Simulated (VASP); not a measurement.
All values below come from PBE GGA, VASP's PBE PAW potentials (set 64) (plane waves; VASP).

The input files of a VASP run:

**KPOINTS**
```
Automatic mesh
0
Gamma
8 8 6
0 0 0
```

INCAR:
```
SYSTEM = Te2Au
PREC = Accurate
ENCUT = 400
EDIFF = 1E-8
NELM = 100
ALGO = Normal
LREAL = .FALSE.
LASPH = .TRUE.
ISMEAR = 1
SIGMA = 0.1
GGA = PE
LMAXMIX = 6
LWAVE = .FALSE.
LCHARG = .FALSE.
IBRION = 1
ISIF = 2
NSW = 30
EDIFFG = -0.001
```

File POSCAR:
```
Te2Au
1
    2.1284607344     3.6572905761    -0.0011861486
    2.1284607344    -3.6572905761     0.0011861486
    0.0000000000    -0.0007735761    -5.1873431536
Te Au
2 1
Direct
  0.3152396078   0.6847603922   0.7104269139
  0.6847603922   0.3152396078   0.2895730861
  0.0000000000   0.0000000000   0.0000000000
```

POTCAR, in this order: Te Au (PBE.64 set). Program: vasp_std.

Question: What does the run give for the energy per atom (σ→0)?

Answer: 
```yaml
energy per atom (σ→0): -3.243 eV/atom
```

### OSZICAR
```
...
DAV:   1    -0.972965934037E+01    0.37508E-04   -0.15747E-02  3525   0.683E-01    0.547E-02
DAV:   2    -0.972970122257E+01   -0.41882E-04   -0.49399E-04  3987   0.137E-01    0.171E-02
DAV:   3    -0.972970142906E+01   -0.20649E-06   -0.50791E-06  4029   0.200E-02    0.100E-02
DAV:   4    -0.972970133343E+01    0.95631E-07   -0.50483E-07  4111   0.594E-03    0.268E-03
DAV:   5    -0.972970129071E+01    0.42714E-07   -0.37547E-08  4028   0.156E-03    0.134E-03
DAV:   6    -0.972970127769E+01    0.13026E-07   -0.87893E-09  1927   0.854E-04    0.266E-04
DAV:   7    -0.972970127795E+01   -0.26262E-09   -0.14571E-09  1815   0.386E-04
   6 F= -.97297013E+01 E0= -.97300650E+01  d E =-.443214E-05
```

The compound is Te2Au in the sg12 structure. This run relaxes the ions in a fixed cell. Symmetry was kept, so distortions that lower it aren't found. The start is the result of an earlier pass. The electron count is odd and the run is not spin-polarised, which forces a metal.
